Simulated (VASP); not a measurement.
A cell of Gd (hcp) near equilibrium:

```
CELL_PARAMETERS angstrom
      1.82738    -3.16512     0.00000
      1.82738     3.16512     0.00000
      0.00000     0.00000     5.71007
ATOMIC_POSITIONS crystal
  Gd 0.33333 0.66667 0.25000
  Gd 0.66667 0.33333 0.75000
```

Computed with PBE GGA, VASP's PBE PAW potentials (set 64) (plane waves; VASP 6.6.1).

The 4f electrons are frozen in the core of the lanthanide potential, so the 4f levels and their magnetism are missing. The runs are not spin-polarised, though real Gd is a ferromagnetic metal.

```json
[
 {"run": "as it is", "ΔE (meV/atom)": "0.0", "σxx": "-0.04", "σyy": "-0.04", "σzz": "-0.03", "largest shear component, with its sign (GPa)": "0.00", "largest force (eV/Å)": "0.000"},
 {"run": "after one change", "ΔE (meV/atom)": "29.6", "σxx": "-0.32", "σyy": "-0.32", "σzz": "1.07", "largest shear component, with its sign (GPa)": "0.00", "largest force (eV/Å)": "0.613"}
]
```
Stress is in GPa, positive when the cell is compressed.

Q: Which change was made?
(A) isotropic strain of -1.5 %
(B) biaxial strain of -1.0 % in the xy plane
(C) atom 2 (Gd) moved by 0.200 Å along z
(D) atom 1 (Gd) moved by 0.075 Å along x

A: C, atom 2 (Gd) moved by 0.200 Å along z
